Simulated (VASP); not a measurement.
# V3Ga (Pm-3n) in VASP: single point with PBEsol

Aim: the single point of V3Ga with PBEsol.

All numbers are computed with VASP 6.6.1; they aren't measurements. Logs are shortened: lines on timing, memory, paths and dates and some standing lists are left out, and cuts for length are marked.

**1. The cell of the first run**

Symmetry: Pm-3n, No. 223, cubic system. The conventional cell has a = 4.816 Å, b = 4.816 Å, c = 4.816 Å, α = 90.00°, β = 90.00°, γ = 90.00°. V (site symmetry -4m2) has 10 V at 2.41 to 2.95 Å and 4 Ga at 2.69 Å within 3.2 Å. Ga (site symmetry m-3) has 12 V at 2.69 Å within 3.6 Å.

**2. Single point, PBEsol**

INCAR

```
PREC = Accurate ; ENCUT = 500
EDIFF = 1E-6 ; ISMEAR = -1
SIGMA = 0.1 ; LREAL = F
LASPH = T ; NELM = 120
ALGO = Normal ; ISIF = 2
LWAVE = F ; LCHARG = F
GGA = PS ; NBANDS = 62
GGA_COMPAT = F
```

KPOINTS

```
regular mesh
0
Gamma
  7 7 7
```

POSCAR

```
V3Ga
1.0
    4.8162700000      0.0000000000      0.0000000000
    0.0000000000      4.8162700000      0.0000000000
    0.0000000000      0.0000000000      4.8162700000
V Ga
6 2
Direct
    0.2500000000      0.0000000000      0.5000000000
    0.5000000000      0.7500000000      0.0000000000
    0.7500000000      0.0000000000      0.5000000000
    0.5000000000      0.2500000000      0.0000000000
    0.0000000000      0.5000000000      0.7500000000
    0.0000000000      0.5000000000      0.2500000000
    0.0000000000      0.0000000000      0.0000000000
    0.5000000000      0.5000000000      0.5000000000
```

Potentials or basis: VASP PAW PBE potentials, release 64 (V_sv, Ga_d).

Run with:

```console
$ cat potpaw_PBE.64/V_sv/POTCAR potpaw_PBE.64/Ga_d/POTCAR > POTCAR
$ mpirun -np 1 vasp_std > vasp.out
```

OUTCAR:

```text
PREC = Accurate
   ENCUT = 500
   EDIFF = 1E-6
   ISMEAR = -1
   LREAL = F
   LASPH = T
   NELM = 120
   ISIF = 2
   GGA = PS

 ion  position               nearest neighbor table
   1  0.250  0.000  0.500-   3 2.41   3 2.41   8 2.69   7 2.69   8 2.69   7 2.69
   2  0.500  0.750  0.000-   4 2.41   4 2.41   8 2.69   8 2.69   7 2.69   7 2.69
   3  0.750  0.000  0.500-   1 2.41   1 2.41   8 2.69   7 2.69   8 2.69   7 2.69
   4  0.500  0.250  0.000-   2 2.41   2 2.41   8 2.69   8 2.69   7 2.69   7 2.69
   5  0.000  0.500  0.750-   6 2.41   6 2.41   8 2.69   7 2.69   7 2.69   8 2.69
   6  0.000  0.500  0.250-   5 2.41   5 2.41   8 2.69   7 2.69   7 2.69   8 2.69
   7  0.000  0.000  0.000-   1 2.69   2 2.69   3 2.69   4 2.69   5 2.69   6 2.69   1 2.69   3 2.69
                             5 2.69   6 2.69   2 2.69   4 2.69
   8  0.500  0.500  0.500-   1 2.69   2 2.69   3 2.69   4 2.69   5 2.69   6 2.69   2 2.69   4 2.69
                             1 2.69   3 2.69   5 2.69   6 2.69

  LATTYP: Found a simple cubic cell.
 ALAT       =     4.8162700000

  Lattice vectors:

 A1 = (   4.8162700000,   0.0000000000,   0.0000000000)
 A2 = (   0.0000000000,   4.8162700000,   0.0000000000)
 A3 = (   0.0000000000,   0.0000000000,   4.8162700000)

Analysis of symmetry for initial positions (statically):
=====================================================================
 Subroutine PRICEL returns:
 Original cell was already a primitive cell.

 Routine SETGRP: Setting up the symmetry group for a
 simple cubic supercell.

 Subroutine GETGRP returns: Found 48 space group operations
 (whereof 24 operations were pure point group operations)
 out of a pool of 48 trial point group operations.

The static configuration has the point symmetry T_h .
 The point group associated with its full space group is O_h .

Analysis of symmetry for dynamics (positions and initial velocities):
=====================================================================
 Subroutine PRICEL returns:
 Original cell was already a primitive cell.

 Routine SETGRP: Setting up the symmetry group for a
 simple cubic supercell.

 Subroutine GETGRP returns: Found 48 space group operations
 (whereof 24 operations were pure point group operations)
 out of a pool of 48 trial point group operations.

The dynamic configuration has the point symmetry T_h .
 The point group associated with its full space group is O_h .

 Subroutine INISYM returns: Found 48 space group operations
 (whereof 24 operations are pure point group operations),
 and found     1 'primitive' translations

----------------------------------------------------------------------------------------

                                     Primitive cell

  volume of cell :     111.7204

  direct lattice vectors                    reciprocal lattice vectors
     4.816270000  0.000000000  0.000000000     0.207629556  0.000000000  0.000000000
     0.000000000  4.816270000  0.000000000     0.000000000  0.207629556  0.000000000
     0.000000000  0.000000000  4.816270000     0.000000000  0.000000000  0.207629556

  length of vectors
     4.816270000  4.816270000  4.816270000     0.207629556  0.207629556  0.207629556

  position of ions in fractional coordinates (direct lattice)
     0.250000000  0.000000000  0.500000000
     0.500000000  0.750000000  0.000000000
     0.750000000  0.000000000  0.500000000
     0.500000000  0.250000000  0.000000000
     0.000000000  0.500000000  0.750000000
     0.000000000  0.500000000  0.250000000
     0.000000000  0.000000000  0.000000000
     0.500000000  0.500000000  0.500000000

  ion indices of the primitive-cell ions
   primitive index   ion index
                 1           1
                 2           2
                 3           3
                 4           4
                 5           5
                 6           6
                 7           7
                 8           8

----------------------------------------------------------------------------------------

 KPOINTS: regular mesh

Automatic generation of k-mesh.
 Grid dimensions read from file:
 generate k-points for:    7    7    7

 Generating k-lattice:

  Cartesian coordinates                     Fractional coordinates (reciprocal lattice)
     0.029661365  0.000000000  0.000000000     0.142857143  0.000000000  0.000000000
     0.000000000  0.029661365  0.000000000     0.000000000  0.142857143  0.000000000
     0.000000000  0.000000000  0.029661365     0.000000000  0.000000000  0.142857143

  Length of vectors
     0.029661365  0.029661365  0.029661365

  Shift w.r.t. Gamma in fractional coordinates (k-lattice)
     0.000000000  0.000000000  0.000000000

 Subroutine IBZKPT returns following result:
 ===========================================

 Found     20 irreducible k-points:

 Following reciprocal coordinates:
            Coordinates               Weight
  0.000000  0.000000  0.000000      1.000000
  0.142857  0.000000  0.000000      6.000000
  0.285714  0.000000  0.000000      6.000000
  0.428571  0.000000  0.000000      6.000000
  0.142857  0.142857  0.000000     12.000000
  0.285714  0.142857  0.000000     24.000000
[... 12 lines left out ...]
  0.428571  0.428571  0.285714     24.000000
  0.428571  0.428571  0.428571      8.000000
   k-points           NKPTS =     20   k-points in BZ     NKDIM =     20   number of bands    NBANDS=     62
   number of dos      NEDOS =    301   number of ions     NIONS =      8
   total plane-waves  NPLWV =  46656
   dimension x,y,z NGX =    36 NGY =   36 NGZ =   36
   dimension x,y,z NGXF=    72 NGYF=   72 NGZF=   72
   ions per type =               6   2
   NGX,Y,Z   is equivalent  to a cutoff of  12.43, 12.43, 12.43 a.u.
   NGXF,Y,Z  is equivalent  to a cutoff of  24.85, 24.85, 24.85 a.u.
 SYSTEM =  unknown system
   PREC   = accura    normal or accurate (medium, high low for compatibility)
   ISTART =      0    job   : 0-new  1-cont  2-samecut
   ICHARG =      2    charge: 1-file 2-atom 10-const
   ISPIN  =      1    spin polarized calculation?
   LNONCOLLINEAR =      F non collinear calculations
   LSORBIT =      F    spin-orbit coupling
   LASPH  =      T    aspherical Exc in radial PAW
   ENCUT  =  500.0 eV  36.75 Ry    6.06 a.u.   8.78  8.78  8.78*2*pi/ulx,y,z
   NELM   =    120;   NELMIN=  2; NELMDL= -5     # of ELM steps
   EDIFF  = 0.1E-05   stopping-criterion for ELM
   LREAL  =      F    real-space projection
   EDIFFG = 0.1E-04   stopping-criterion for IOM
   NSW    =      0    number of steps for IOM
   IBRION =     -1    ionic relax: 0-MD 1-quasi-New 2-CG
   NFREE  =      0    steps in history (QN), initial steepest desc. (CG)
   ISIF   =      2    stress and relaxation
   ISYM   =      2    0-nonsym 1-usesym 2-fastsym
   POTIM  = 0.5000    time-step for ionic-motion
   TEBEG  =    0.0;   TEEND  =   0.0 temperature during run
   PSTRESS=    0.0 pullay stress
   NELECT =     104.0000    total number of electrons
   NUPDOWN=      -1.0000    fix difference up-down
   EMIN   =  10.00;   EMAX   =-10.00  energy-range for DOS
   EFERMI =   0.00;   METHOD = LEGACY
   ISMEAR =    -1;   SIGMA  =   0.10  broadening in eV -4-tet -1-fermi 0-gaus
   EFERMI_NEDOS =   21; number of points for ismear=-14 and -15
   IALGO  =     38    algorithm
   IMIX   =      4    mixing-type and parameters
     AMIX     =   0.40;   BMIX     =  1.00
     AMIX_MAG =   1.60;   BMIX_MAG =  1.00
  volume/ion in A,a.u.               =      13.97        94.24
  Fermi-wavevector in a.u.,A,eV,Ry     =   1.598485  3.020698 34.764967  2.555153
  Thomas-Fermi vector in A             =   2.695927
   LORBIT       =      0    0 simple, 1 ext, 2 COOP (PROOUT), +10 PAW based schemes
   GGA     = PS    functional components
   LHFCALC =     F    Hartree Fock is set to
   AEXX    =    0.0000 exact exchange contribution
   IVDW    =     0    specifies the selected vdW correction
   LEPSILON=     F    determine dielectric tensor
   LRPA    =     F    only Hartree local field effects (RPA)
 non-spin polarized calculation
  energy-cutoff  :      500.00
  volume of cell :      111.72
 maximum number of plane-waves:      2897
 NGX is ok and might be reduce to    36
   NGX = 17   NGY = 17   NGZ = 17

 number of electron     103.9999945 magnetization

 Free energy of the ion-electron system (eV)
  ---------------------------------------------------
  ext. energy  EPLUGINS =         0.00000000
  ---------------------------------------------------
  free energy    TOTEN  =       -66.18803439 eV

  energy without entropy =      -65.72789966  energy(sigma->0) =      -65.95796703

 E-fermi :   8.8684     XC(G=0): -12.8196

 val. band max:        8.8447446076   @ k =   0.4286   0.4286   0.1429
 cond. band min:       8.8707012770   @ k =   0.1429   0.0000   0.0000
 fundamental gap:      0.0259566694
 Fermi energy:         8.8684114486

 k-point     1 :       0.0000    0.0000    0.0000
  band No.  band energies     occupation
      1     -54.8256      2.00000
      2     -54.7682      2.00000
      3     -54.7682      2.00000
      4     -54.5979      2.00000
      5     -54.5979      2.00000
      6     -54.5979      2.00000
[... 54 lines left out ...]
     61      11.4829      0.00000
     62      11.4863      0.00000

 k-point     2 :       0.1429    0.0000    0.0000
  band No.  band energies     occupation
      1     -54.8208      2.00000
      2     -54.7703      2.00000
      3     -54.7618      2.00000
      4     -54.6073      2.00000
      5     -54.5979      2.00000
      6     -54.5979      2.00000
[... 54 lines left out ...]
     61      11.4157      0.00000
     62      11.4788      0.00000

 k-point     3 :       0.2857    0.0000    0.0000
  band No.  band energies     occupation
      1     -54.8096      2.00000
      2     -54.7764      2.00000
      3     -54.7419      2.00000
      4     -54.6332      2.00000
      5     -54.5979      2.00000
      6     -54.5979      2.00000
[... 1094 lines left out ...]
     61      10.7631      0.00000
     62      10.7639      0.00000

 k-point    20 :       0.4286    0.4286    0.4286
  band No.  band energies     occupation
      1     -54.7198      2.00000
      2     -54.7123      2.00000
      3     -54.7123      2.00000
      4     -54.6738      2.00000
      5     -54.6738      2.00000
      6     -54.6691      2.00000
[... 54 lines left out ...]
     61      10.6870      0.00000
     62      10.8019      0.00000

------------------------ aborting loop because EDIFF is reached ----------------------------------------

  FORCE on cell =-STRESS in cart. coord.  units (eV):
  Direction    XX          YY          ZZ          XY          YZ          ZX
  --------------------------------------------------------------------------------------
  -------------------------------------------------------------------------------------
  Total       -6.4588363     -6.4588363     -6.4588363     -0.0000000     -0.0000000     -0.0000000
  in kB      -92.6258883    -92.6258883    -92.6258883     -0.0000000     -0.0000000     -0.0000000
  external PRESSURE =     -92.6258883 kB  Pullay stress =       0.0000000 kB

 VOLUME and BASIS-vectors are now :
 -----------------------------------------------------------------------------
  energy-cutoff  :      500.00
  volume of cell :      111.72
      direct lattice vectors                 reciprocal lattice vectors
     4.816270000  0.000000000  0.000000000     0.207629556  0.000000000  0.000000000
     0.000000000  4.816270000  0.000000000     0.000000000  0.207629556  0.000000000
     0.000000000  0.000000000  4.816270000     0.000000000  0.000000000  0.207629556

 POSITION                                       TOTAL-FORCE (eV/Angst)
 -----------------------------------------------------------------------------------
      1.20407      0.00000      2.40814         0.000000      0.000000     -0.000000
      2.40814      3.61220      0.00000         0.000000     -0.000000      0.000000
      3.61220      0.00000      2.40814        -0.000000     -0.000000      0.000000
      2.40814      1.20407      0.00000        -0.000000      0.000000     -0.000000
      0.00000      2.40814      3.61220         0.000000      0.000000      0.000000
      0.00000      2.40814      1.20407        -0.000000     -0.000000     -0.000000
      0.00000      0.00000      0.00000        -0.000000     -0.000000     -0.000000
      2.40814      2.40814      2.40814        -0.000000     -0.000000     -0.000000
 -----------------------------------------------------------------------------------
    total drift:                                0.000000      0.000000     -0.000000

  FREE ENERGIE OF THE ION-ELECTRON SYSTEM (eV)
  ---------------------------------------------------
  free  energy   TOTEN  =       -66.1880343893 eV

  energy  without entropy=      -65.7278996627  energy(sigma->0) =      -65.95796703
```

Wall time 1.7 min (1 thread of Intel Xeon 8481C, shared host); peak memory 0.26 GiB.

Results:

```yaml
Free_energy: -66.1880 eV
Pressure: -9.3 GPa
Band_gap_on_the_k_mesh: zero (bands 52 and 53 overlap by 0.48 eV)
```

Levels at points of the mesh, in eV from the Fermi level:
| k point | band 49 | band 50 | band 51 | band 52 | band 53 | band 54 | band 55 | band 56 |
| --- | --- | --- | --- | --- | --- | --- | --- | --- |
| (0.00, 0.00, 0.00) | -0.88 | -0.34 | -0.34 | -0.34 | -0.03 | -0.03 | 1.76 | 1.76 |

Caveat: the cell stands under tension; the PAW data sets were made with another functional, which shifts forces and pressure a little.

The gap in the log of VASP goes by the Fermi energy; the results here count the filled bands.